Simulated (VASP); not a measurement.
All values below come from LDA (Ceperley-Alder, Perdew-Zunger), VASP's LDA PAW potentials (set 64) (plane waves; VASP).

The input files of a VASP run:

POSCAR:
```
MgSe
1
    0.0000000000     2.7185380721     2.7185380721
    2.7185380721     0.0000000000     2.7185380721
    2.7185380721     2.7185380721     0.0000000000
Mg Se
1 1
Direct
  0.0000000000   0.0000000000   0.0000000000
  0.5000000000   0.5000000000   0.5000000000
```

**INCAR**
```
ALGO  =  Normal
EDIFF  =  1E-7
ENCUT  =  520
ISIF  =  2
ISMEAR  =  0
LASPH  =  T
LCHARG  =  F
LMAXMIX  =  4
LREAL  =  F
LWAVE  =  F
NELM  =  100
PREC  =  Accurate
SIGMA  =  0.05
SYSTEM  =  MgSe
```

KPOINTS:
```
Automatic mesh
0
Gamma
9 9 9
0 0 0
```

POTCAR, in this order: Mg Se (LDA.64 set). Program: vasp_std.

The run wrote:

File OSZICAR:
```
       N       E                     dE             d eps       ncg     rms          rms(c)
DAV:   1     0.243267439077E+02    0.24327E+02   -0.36642E+03   576   0.809E+02
DAV:   2    -0.787088079881E+01   -0.32198E+02   -0.30678E+02   720   0.101E+02
DAV:   3    -0.893002855758E+01   -0.10591E+01   -0.10591E+01   672   0.258E+01
DAV:   4    -0.893345332790E+01   -0.34248E-02   -0.34248E-02   872   0.171E+00
DAV:   5    -0.893345603623E+01   -0.27083E-05   -0.27083E-05   720   0.397E-02    0.308E+00
DAV:   6    -0.864869884949E+01    0.28476E+00   -0.61401E-01   600   0.358E+00    0.192E+00
DAV:   7    -0.859824987534E+01    0.50449E-01   -0.21803E-01   744   0.221E+00    0.943E-01
DAV:   8    -0.859458138481E+01    0.36685E-02   -0.84240E-03   640   0.601E-01    0.217E-01
DAV:   9    -0.859450482981E+01    0.76555E-04   -0.21106E-04   720   0.910E-02    0.123E-01
DAV:  10    -0.859449215226E+01    0.12678E-04   -0.91220E-05   728   0.479E-02    0.223E-02
DAV:  11    -0.859449185349E+01    0.29876E-06   -0.13704E-06   728   0.853E-03    0.828E-03
DAV:  12    -0.859449181240E+01    0.41096E-07   -0.23289E-07   576   0.277E-03
   1 F= -.85944918E+01 E0= -.85944918E+01  d E =-.723585E-13
```

OUTCAR:
```
------------------------ aborting loop because EDIFF is reached ----------------------------------------
  FORCE on cell =-STRESS in cart. coord.  units (eV):
  Direction    XX          YY          ZZ          XY          YZ          ZX
  --------------------------------------------------------------------------------------
  Total       -0.4912309     -0.4912309     -0.4912309      0.0000000      0.0000000     -0.0000000
  in kB      -19.5866425    -19.5866425    -19.5866425      0.0000000      0.0000000     -0.0000000
  external PRESSURE =     -19.5866425 kB  Pullay stress =       0.0000000 kB
  volume of cell :       40.18
      direct lattice vectors                 reciprocal lattice vectors
     0.000000000  2.718538072  2.718538072    -0.183922383  0.183922383  0.183922383
     2.718538072  0.000000000  2.718538072     0.183922383 -0.183922383  0.183922383
     2.718538072  2.718538072  0.000000000     0.183922383  0.183922383 -0.183922383
 POSITION                                       TOTAL-FORCE (eV/Angst)
 -----------------------------------------------------------------------------------
      0.00000      0.00000      0.00000         0.000000      0.000000      0.000000
      2.71854      2.71854      2.71854        -0.000000     -0.000000     -0.000000
 -----------------------------------------------------------------------------------
    total drift:                               -0.000000     -0.000000      0.000000
  FREE ENERGIE OF THE ION-ELECTRON SYSTEM (eV)
  ---------------------------------------------------
  free  energy   TOTEN  =        -8.5944918124 eV

  energy  without entropy=       -8.5944918124  energy(sigma->0) =       -8.59449181
```
(Selected blocks of OUTCAR.)

The compound is MgSe in the rock salt structure. This cell is one point of a volume scan, at 1.03 of the reference volume.
